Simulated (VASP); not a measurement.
# Vibrations of MoS2 (Molybdenite) at several levels of theory

How much do the zone-centre frequencies of MoS2 (Molybdenite) depend on the functional? The starting structure is a measured crystal structure from the Crystallography Open Database.

Program: VASP 6.6.1. Level of theory: Kohn-Sham DFT with plane waves and PAW; LDA, PBEsol, PBE, PBEsol + D3(BJ), r2SCAN, LDA+U (Mo d 4.38 eV) and r2SCAN + rVV10. Results are calculated unless marked as measured.

### Step 1. The starting structure

Symmetry: P6_3/mmc, No. 194, hexagonal system. Conventional cell: a = 3.161 Å, b = 3.161 Å, c = 12.295 Å, α = 90.00°, β = 90.00°, γ = 120.00°. Mo has 6 S at 2.37 Å nearest. S has 3 Mo at 2.37 Å nearest. Farther neighbours and most contacts between anions are not listed.

Structure file:

```
Mo S
1.0
     3.16100    0.00000    0.00000
    -1.58050    2.73751    0.00000
     0.00000    0.00000   12.29500
Mo S
2 4
Direct
  0.66667 0.33333 0.75000
  0.33333 0.66667 0.25000
  0.66667 0.33333 0.37250
  0.33333 0.66667 0.87250
  0.66667 0.33333 0.12750
  0.33333 0.66667 0.62750
```

### Step 2. Modes with LDA

LDA, the lowest rung, knows the local density alone. The cell comes from a relaxation at this level, not shown (101.88 Å³).

File INCAR:

```
SYSTEM = MoS2
PREC = Accurate
ENCUT = 450
EDIFF = 1E-08
NELM = 100
ISMEAR = 0
SIGMA = 0.03
LREAL = .FALSE.
ALGO = Normal
GGA = CA
NBANDS = 32
LASPH = .TRUE.
LORBIT = 11
LWAVE = .FALSE.
LCHARG = .FALSE.
KPAR = 8
IBRION = 6
NFREE = 2
POTIM = 0.015
NSW = 1
ISIF = 2
```

File POSCAR:

```
MoS2
1.0
    3.1228392084      0.0000000000      0.0000000000
   -1.5614196043      2.7044580865      0.0000000000
    0.0000000000      0.0000000000     12.0633462919
Mo S
2 4
Direct
    0.6666666667      0.3333333333      0.7500000000
    0.3333333333      0.6666666667      0.2500000000
    0.6666666667      0.3333333333      0.3788645305
    0.3333333333      0.6666666667      0.8788645305
    0.6666666667      0.3333333333      0.1211354695
    0.3333333333      0.6666666667      0.6211354695
```

File KPOINTS:

```
Automatic mesh
0
Gamma
9 9 2
0 0 0
```

PAW data sets: Mo_sv and S (LDA family, release 64).

On the command line:

```
$ mpirun -np 8 vasp_std
```

The program printed:

```text
[banner, memory and clock lines left out]
running    8 mpi-ranks, on    1 nodes
 distrk:  each k-point on    1 cores,    8 groups
 distr:  one band on    1 cores,    1 groups

 POSCAR found type information on POSCAR MoS
 POSCAR found :  2 types and       6 ions
|                                                                             |
|           W    W    AA    RRRRR   N    N  II  N    N   GGGG   !!!           |
|           W    W   A  A   R    R  NN   N  II  NN   N  G    G  !!!           |
|           W    W  A    A  R    R  N N  N  II  N N  N  G       !!!           |
|           W WW W  AAAAAA  RRRRR   N  N N  II  N  N N  G  GGG   !            |
|           WW  WW  A    A  R   R   N   NN  II  N   NN  G    G                |
|           W    W  A    A  R    R  N    N  II  N    N   GGGG   !!!           |
|                                                                             |
|     For optimal performance we recommend to set                             |
|       NCORE = 2 up to number-of-cores-per-socket                            |
|     NCORE specifies how many cores store one orbital (NPAR=cpu/NCORE).      |
|     This setting can greatly improve the performance of VASP for DFT.       |
|     The default, NCORE=1 might be grossly inefficient on modern             |
|     multi-core architectures or massively parallel machines. Do your        |
|     Unfortunately you need to use the default for GW and RPA                |
|     calculations (for HF NCORE is supported but not extensively tested      |
|     yet).                                                                   |
|                                                                             |

 LDA part: xc-table for (Slater(with rela. corr.)+CA(PZ))
 , standard interpolation
 POSCAR, INCAR and KPOINTS ok, starting setup
 FFT: planning ... GRIDC
 FFT: planning ... GRID_SOFT
 FFT: planning ... GRID
 WAVECAR not read
 entering main loop
       N       E                     dE             d eps       ncg     rms          rms(c)
DAV:   1     0.438520564552E+03    0.43852E+03   -0.27507E+04  1728   0.139E+03
DAV:   2    -0.248289776260E+02   -0.46335E+03   -0.45155E+03  1840   0.391E+02
DAV:   3    -0.512679975350E+02   -0.26439E+02   -0.26222E+02  1960   0.807E+01
DAV:   4    -0.517963923515E+02   -0.52839E+00   -0.52684E+00  1832   0.117E+01
DAV:   5    -0.518095044410E+02   -0.13112E-01   -0.13107E-01  1912   0.175E+00    0.374E+01
DAV:   6    -0.496491981165E+02    0.21603E+01   -0.17224E+01  1760   0.248E+01    0.125E+01
DAV:   7    -0.492738501817E+02    0.37535E+00   -0.73347E+00  1752   0.156E+01    0.902E+00
DAV:   8    -0.489573977982E+02    0.31645E+00   -0.12538E+00  1896   0.685E+00    0.267E+00
DAV:   9    -0.489640881467E+02   -0.66903E-02   -0.10165E-01  2024   0.153E+00    0.113E+00
DAV:  10    -0.489567682342E+02    0.73199E-02   -0.43615E-02  1888   0.129E+00    0.241E-01
DAV:  11    -0.489566895480E+02    0.78686E-04   -0.19587E-03  1896   0.256E-01    0.125E-01
DAV:  12    -0.489566594925E+02    0.30056E-04   -0.14067E-04  1880   0.582E-02    0.832E-02
DAV:  13    -0.489566405183E+02    0.18974E-04   -0.18251E-04  1960   0.729E-02    0.195E-02
DAV:  14    -0.489566390147E+02    0.15035E-05   -0.18975E-05  1888   0.274E-02    0.106E-02
DAV:  15    -0.489566390156E+02   -0.89130E-09   -0.76857E-07  1880   0.497E-03    0.369E-03
DAV:  16    -0.489566388791E+02    0.13655E-06   -0.68547E-07  1960   0.522E-03    0.620E-04
DAV:  17    -0.489566388819E+02   -0.28176E-08   -0.32095E-08  1608   0.108E-03
   1 F= -.48956639E+02 E0= -.48956639E+02  d E =-.370928E-51
[... from here on, the cycles between the ionic steps are left out ...]
   2 F= -.48954228E+02 E0= -.48954228E+02  d E =-.202532E-52
   3 F= -.48954228E+02 E0= -.48954228E+02  d E =-.201846E-52
   4 F= -.48953080E+02 E0= -.48953080E+02  d E =-.198268E-50
   5 F= -.48953080E+02 E0= -.48953080E+02  d E =-.198270E-50
   6 F= -.48955484E+02 E0= -.48955484E+02  d E =-.102144E-51
   7 F= -.48955484E+02 E0= -.48955484E+02  d E =-.102130E-51
   8 F= -.48954668E+02 E0= -.48954668E+02  d E =-.378346E-48
 Finite differences progress:
  Degree of freedom:   4/  4
  Displacement:        1/  2
  Total:               7/  8
 bond charge predicted
       N       E                     dE             d eps       ncg     rms          rms(c)
DAV:   1    -0.489519944973E+02    0.26733E-02   -0.10171E+00  1544   0.354E+00    0.843E-01
DAV:   2    -0.489547241793E+02   -0.27297E-02   -0.34642E-02  1912   0.836E-01    0.433E-01
DAV:   3    -0.489546344411E+02    0.89738E-04   -0.54863E-04  1768   0.136E-01    0.248E-01
DAV:   4    -0.489545923850E+02    0.42056E-04   -0.38972E-04  1840   0.908E-02    0.730E-02
DAV:   5    -0.489545801474E+02    0.12238E-04   -0.10578E-04  1880   0.602E-02    0.235E-02
DAV:   6    -0.489545773009E+02    0.28465E-05   -0.81406E-06  1928   0.153E-02    0.185E-02
DAV:   7    -0.489545765089E+02    0.79200E-06   -0.27398E-06  1784   0.807E-03    0.934E-03
DAV:   8    -0.489545762681E+02    0.24080E-06   -0.14365E-06  1880   0.675E-03    0.133E-03
DAV:   9    -0.489545762902E+02   -0.22105E-07   -0.29833E-07  1472   0.255E-03    0.185E-03
DAV:  10    -0.489545762883E+02    0.19563E-08   -0.70090E-09  1024   0.499E-04
   9 F= -.48954576E+02 E0= -.48954576E+02  d E =-.192246E-53
 Finite differences progress:
  Degree of freedom:   4/  4
  Displacement:        2/  2
  Total:               8/  8
```

It took 99 s on 8 MPI ranks of Intel Xeon 6975P-C (Granite Rapids), shared host; peak memory 3.3 GiB.

Lines that name or quote the potential files are left out of all logs, and their timing lines are given in words.

From OUTCAR (step 2):

```text
ion  position               nearest neighbor table
   1  0.667  0.333  0.750-   4 2.38   6 2.38   4 2.38   6 2.38   4 2.38   6 2.38
   2  0.333  0.667  0.250-   3 2.38   5 2.38   3 2.38   5 2.38   3 2.38   5 2.38
   3  0.667  0.333  0.379-   2 2.38   2 2.38   2 2.38
   4  0.333  0.667  0.879-   1 2.38   1 2.38   1 2.38
   5  0.667  0.333  0.121-   2 2.38   2 2.38   2 2.38
   6  0.333  0.667  0.621-   1 2.38   1 2.38   1 2.38

  LATTYP: Found a hexagonal cell.
 ALAT       =     3.1228392084
 C/A-ratio  =     3.8629418573

 Subroutine GETGRP returns: Found 24 space group operations
 (whereof 12 operations were pure point group operations)

The static configuration has the point symmetry D_3d.
 The point group associated with its full space group is D_6h.

 Found     24 irreducible k-points:

   k-points           NKPTS =     24   k-points in BZ     NKDIM =     24   number of bands    NBANDS=     32

   dimension x,y,z NGX =    24 NGY =   24 NGZ =   84
   dimension x,y,z NGXF=    48 NGYF=   48 NGZF=  168

   ENCUT  =  450.0 eV  33.07 Ry    5.75 a.u.   5.40  5.40 20.87*2*pi/ulx,y,z

   NELECT =      52.0000    total number of electrons

 k-points in reciprocal lattice and weights: Automatic mesh
   0.00000000  0.00000000  0.00000000       0.006
   0.11111111 -0.00000000  0.00000000       0.037
   0.22222222  0.00000000  0.00000000       0.037
   0.33333333  0.00000000  0.00000000       0.037
   0.44444444  0.00000000  0.00000000       0.037
   0.11111111  0.11111111  0.00000000       0.037
   0.22222222  0.11111111  0.00000000       0.074
   0.33333333  0.11111111  0.00000000       0.074
   0.44444444  0.11111111  0.00000000       0.037
[...]
0.33333333  0.22222222  0.50000000       0.074
   0.33333333  0.33333333  0.50000000       0.012

 average (electrostatic) potential at core
       1 -74.1407       2 -74.1422       3 -84.3708       4 -84.3610       5 -84.3698
       6 -84.3588

 E-fermi :   8.4085

 k-point     1 :       0.0000    0.0000    0.0000
  band No.  band energies     occupation
    ...
     22       5.8584      2.00000
     23       5.8584      2.00000
     24       6.6845      2.00000
     25       6.9420      2.00000
     26       8.0875      2.00000
     27      10.2123      0.00000
     28      10.2123      0.00000
     29      10.2445      0.00000
     30      10.2445      0.00000
     31      10.4083      0.00000
    ...

 k-point     2 :       0.1111   -0.0000    0.0000
  band No.  band energies     occupation
    ...
     22       5.5640      2.00000
     23       5.9547      2.00000
     24       6.7156      2.00000
     25       7.0941      2.00000
     26       7.6858      2.00000
     27       9.9991      0.00000
     28      10.0279      0.00000
     29      10.1256      0.00000
     30      10.1663      0.00000
     31      10.2642      0.00000
    ...

 k-point     3 :       0.2222    0.0000    0.0000
  band No.  band energies     occupation
    ...
     22       5.4308      2.00000
     23       5.7594      2.00000
     24       6.5527      2.00000
     25       6.6225      2.00000
     26       6.7374      2.00000
     27       9.2573      0.00000
     28       9.7503      0.00000
     29      10.0317      0.00000
     30      10.0569      0.00000
     31      10.1667      0.00000
    ...

  Total        0.1644909      0.1644909      0.4324694     -0.0000000      0.0000000      0.0000000
  in kB        2.5867525      2.5867525      6.8009304     -0.0000000      0.0000000      0.0000000
  external PRESSURE =       3.9914785 kB  Pullay stress =       0.0000000 kB

  energy-cutoff  :      450.00
  volume of cell :      101.88
      direct lattice vectors                 reciprocal lattice vectors
     3.122839208  0.000000000  0.000000000     0.320221418  0.184879922  0.000000000
    -1.561419604  2.704458086  0.000000000     0.000000000  0.369759844  0.000000000
     0.000000000  0.000000000 12.063346292     0.000000000  0.000000000  0.082895739

 POSITION                                       TOTAL-FORCE (eV/Angst)
 -----------------------------------------------------------------------------------
      1.56142      0.90149      9.04751        -0.000000     -0.000000     -0.000084
     -0.00000      1.80297      3.01584         0.000000     -0.000000     -0.239050
      1.56142      0.90149      4.55537        -0.000000      0.000000      0.275076
     -0.00000      1.80297     10.60205         0.000000      0.000000      0.000898
      1.56142      0.90149      1.46130        -0.000000      0.000000     -0.031457
     -0.00000      1.80297      7.49297        -0.000000      0.000000     -0.005383
 -----------------------------------------------------------------------------------
    total drift:                               -0.000000     -0.000000     -0.000024

  FREE ENERGIE OF THE ION-ELECTRON SYSTEM (eV)
  ---------------------------------------------------
  free  energy   TOTEN  =       -48.9545762883 eV

  energy  without entropy=      -48.9545762883  energy(sigma->0) =      -48.95457629

 Eigenvectors and eigenvalues of the dynamical matrix
 ----------------------------------------------------

   1 f  =   14.226512 THz    89.387810 2PiTHz  474.545355 cm-1    58.836099 meV
             X         Y         Z           dx          dy          dz
      1.561420  0.901486  9.047510    -0.000000   -0.000000   -0.443473
     -0.000000  1.802972  3.015837    -0.000000   -0.000000    0.443473
      1.561420  0.901486  4.570374     0.000000    0.000000   -0.389443
     -0.000000  1.802972 10.602047     0.000000    0.000000    0.389443
      1.561420  0.901486  1.461299     0.000000    0.000000   -0.389443
     -0.000000  1.802972  7.492972    -0.000000    0.000000    0.389443

   2 f  =   14.111035 THz    88.662248 2PiTHz  470.693464 cm-1    58.358525 meV
             X         Y         Z           dx          dy          dz
      1.561420  0.901486  9.047510     0.000000   -0.000000    0.447603
     -0.000000  1.802972  3.015837    -0.000000   -0.000000    0.447603
      1.561420  0.901486  4.570374     0.000000    0.000000   -0.387073
     -0.000000  1.802972 10.602047    -0.000000    0.000000   -0.387073
      1.561420  0.901486  1.461299     0.000000    0.000000   -0.387073
     -0.000000  1.802972  7.492972     0.000000   -0.000000   -0.387073

   3 f  =   12.384152 THz    77.811923 2PiTHz  413.090849 cm-1    51.216715 meV
             X         Y         Z           dx          dy          dz
      1.561420  0.901486  9.047510     0.000000   -0.000000   -0.000000
     -0.000000  1.802972  3.015837    -0.000000    0.000000   -0.000000
      1.561420  0.901486  4.570374     0.000000   -0.000000   -0.500000
     -0.000000  1.802972 10.602047    -0.000000    0.000000   -0.500000
      1.561420  0.901486  1.461299     0.000000   -0.000000    0.500000
     -0.000000  1.802972  7.492972     0.000000    0.000000    0.500000

   4 f  =   12.247074 THz    76.950637 2PiTHz  408.518425 cm-1    50.649807 meV
             X         Y         Z           dx          dy          dz
      1.561420  0.901486  9.047510     0.000000   -0.000000   -0.000000
     -0.000000  1.802972  3.015837     0.000000   -0.000000    0.000000
      1.561420  0.901486  4.570374    -0.000000    0.000000    0.500000
     -0.000000  1.802972 10.602047    -0.000000    0.000000   -0.500000
      1.561420  0.901486  1.461299    -0.000000    0.000000   -0.500000
     -0.000000  1.802972  7.492972    -0.000000    0.000000    0.500000

   5 f  =   11.654494 THz    73.227345 2PiTHz  388.752073 cm-1    48.199092 meV
             X         Y         Z           dx          dy          dz
      1.561420  0.901486  9.047510     0.180435   -0.409708    0.000000
     -0.000000  1.802972  3.015837     0.180435   -0.409708    0.000000
      1.561420  0.901486  4.570374    -0.155990    0.354201   -0.000000
     -0.000000  1.802972 10.602047    -0.155990    0.354201    0.000000
      1.561420  0.901486  1.461299    -0.155990    0.354201    0.000000
     -0.000000  1.802972  7.492972    -0.155990    0.354201   -0.000000

   6 f  =   11.654494 THz    73.227345 2PiTHz  388.752073 cm-1    48.199092 meV
             X         Y         Z           dx          dy          dz
      1.561420  0.901486  9.047510    -0.409708   -0.180435   -0.000000
     -0.000000  1.802972  3.015837    -0.409708   -0.180435   -0.000000
      1.561420  0.901486  4.570374     0.354201    0.155990    0.000000
     -0.000000  1.802972 10.602047     0.354201    0.155990   -0.000000
      1.561420  0.901486  1.461299     0.354201    0.155990   -0.000000
     -0.000000  1.802972  7.492972     0.354201    0.155990    0.000000

   7 f  =   11.639489 THz    73.133066 2PiTHz  388.251560 cm-1    48.137037 meV
             X         Y         Z           dx          dy          dz
      1.561420  0.901486  9.047510    -0.179944    0.408586    0.000000
     -0.000000  1.802972  3.015837     0.179944   -0.408586   -0.000000
      1.561420  0.901486  4.570374    -0.156277    0.354847   -0.000000
     -0.000000  1.802972 10.602047     0.156277   -0.354847   -0.000000
      1.561420  0.901486  1.461299    -0.156277    0.354847    0.000000
     -0.000000  1.802972  7.492972     0.156277   -0.354847    0.000000

   8 f  =   11.639489 THz    73.133066 2PiTHz  388.251560 cm-1    48.137037 meV
             X         Y         Z           dx          dy          dz
      1.561420  0.901486  9.047510     0.408586    0.179944   -0.000000
     -0.000000  1.802972  3.015837    -0.408586   -0.179944   -0.000000
      1.561420  0.901486  4.570374     0.354847    0.156277    0.000000
     -0.000000  1.802972 10.602047    -0.354847   -0.156277   -0.000000
      1.561420  0.901486  1.461299     0.354847    0.156277   -0.000000
     -0.000000  1.802972  7.492972    -0.354847   -0.156277    0.000000

   9 f  =    8.694377 THz    54.628381 2PiTHz  290.013196 cm-1    35.957037 meV
             X         Y         Z           dx          dy          dz
      1.561420  0.901486  9.047510    -0.000000    0.000000    0.000000
     -0.000000  1.802972  3.015837    -0.000000    0.000000   -0.000000
      1.561420  0.901486  4.570374    -0.201521    0.457591    0.000000
     -0.000000  1.802972 10.602047    -0.201521    0.457591    0.000000
      1.561420  0.901486  1.461299     0.201521   -0.457591   -0.000000
     -0.000000  1.802972  7.492972     0.201521   -0.457591    0.000000

  10 f  =    8.694377 THz    54.628381 2PiTHz  290.013196 cm-1    35.957037 meV
             X         Y         Z           dx          dy          dz
      1.561420  0.901486  9.047510     0.000000    0.000000    0.000000
     -0.000000  1.802972  3.015837     0.000000    0.000000    0.000000
      1.561420  0.901486  4.570374     0.457591    0.201521   -0.000000
     -0.000000  1.802972 10.602047     0.457591    0.201521    0.000000
      1.561420  0.901486  1.461299    -0.457591   -0.201521    0.000000
     -0.000000  1.802972  7.492972    -0.457591   -0.201521    0.000000

  11 f  =    8.614494 THz    54.126465 2PiTHz  287.348605 cm-1    35.626670 meV
             X         Y         Z           dx          dy          dz
      1.561420  0.901486  9.047510    -0.000000    0.000000    0.000000
     -0.000000  1.802972  3.015837     0.000000   -0.000000   -0.000000
      1.561420  0.901486  4.570374     0.201522   -0.457590   -0.000000
     -0.000000  1.802972 10.602047    -0.201522    0.457590   -0.000000
      1.561420  0.901486  1.461299    -0.201522    0.457590    0.000000
     -0.000000  1.802972  7.492972     0.201522   -0.457590    0.000000

  12 f  =    8.614494 THz    54.126465 2PiTHz  287.348605 cm-1    35.626670 meV
             X         Y         Z           dx          dy          dz
      1.561420  0.901486  9.047510    -0.000000    0.000000    0.000000
     -0.000000  1.802972  3.015837     0.000000    0.000000    0.000000
      1.561420  0.901486  4.570374     0.457590    0.201522   -0.000000
     -0.000000  1.802972 10.602047    -0.457590   -0.201522   -0.000000
      1.561420  0.901486  1.461299    -0.457590   -0.201522    0.000000
     -0.000000  1.802972  7.492972     0.457590    0.201522   -0.000000

  13 f  =    1.704713 THz    10.711030 2PiTHz   56.863116 cm-1     7.050125 meV
             X         Y         Z           dx          dy          dz
      1.561420  0.901486  9.047510    -0.000000   -0.000000    0.550755
     -0.000000  1.802972  3.015837     0.000000   -0.000000   -0.550755
      1.561420  0.901486  4.570374     0.000000   -0.000000   -0.313583
     -0.000000  1.802972 10.602047    -0.000000   -0.000000    0.313583
      1.561420  0.901486  1.461299     0.000000   -0.000000   -0.313583
     -0.000000  1.802972  7.492972    -0.000000   -0.000000    0.313583
    [... 42 further lines ...]
     -0.000000  1.802972 10.602047     0.315314    0.028033    0.000000
      1.561420  0.901486  1.461299     0.315314    0.028033    0.000000
     -0.000000  1.802972  7.492972     0.315314    0.028033    0.000000

 ELASTIC MODULI CONTR FROM IONIC RELAXATION (kBar)
 Direction    XX          YY          ZZ          XY          YZ          ZX
 --------------------------------------------------------------------------------
 XX        -432.0466   -279.7569   -976.0566      0.0000     -0.0000      0.0000
 YY        -279.7569   -432.0466   -976.0566      0.0000      0.0000      0.0000
 ZZ        -976.0566   -976.0566  -2676.8244      0.0000      0.0000      0.0000
 XY           0.0000      0.0000      0.0000    -76.1449     -0.0000     -0.0000
 YZ          -0.0000      0.0000      0.0000      0.0000  -1357.0529      0.0000
 ZX           0.0000     -0.0000      0.0000      0.0000      0.0000  -1357.0527
 --------------------------------------------------------------------------------

 total charge
# of ion       s       p       d       tot
------------------------------------------
    1        2.306   6.239   4.038  12.583
    2        2.306   6.239   4.038  12.583
    3        1.363   2.343   0.000   3.706
    4        1.363   2.343   0.000   3.706
    5        1.363   2.343   0.000   3.706
    6        1.363   2.343   0.000   3.706
--------------------------------------------------
tot         10.065  21.849   8.075  39.989

[... 3 further parts left out ...]
```

The last energy, forces, stress and levels in OUTCAR belong to the last displaced cell, not to the cell of POSCAR.

LDA: the zone-centre modes are B1g (2) 474.5, A2u 470.7, A1g 413.1, B2u 408.5, E1g 290.0, E2u 287.3, B1g (1) 56.9, E2g 35.7 cm⁻¹ (levels within 1 cm⁻¹ of another are left out).

(Continued in part 2 of 3.)

[Lines on the potential files, build, host, timing and source positions are cut from VASP's logs without a mark.]

[Logs are printed without paths, hosts, clocks, repeated set-up lines and the standing remarks that a program may print on its own settings, such as how far it seeks lower states.]

[Hosts, paths, dates, database ids (printed as entryN), source tags and the programs' standing remarks are cut or masked in the printed files.]
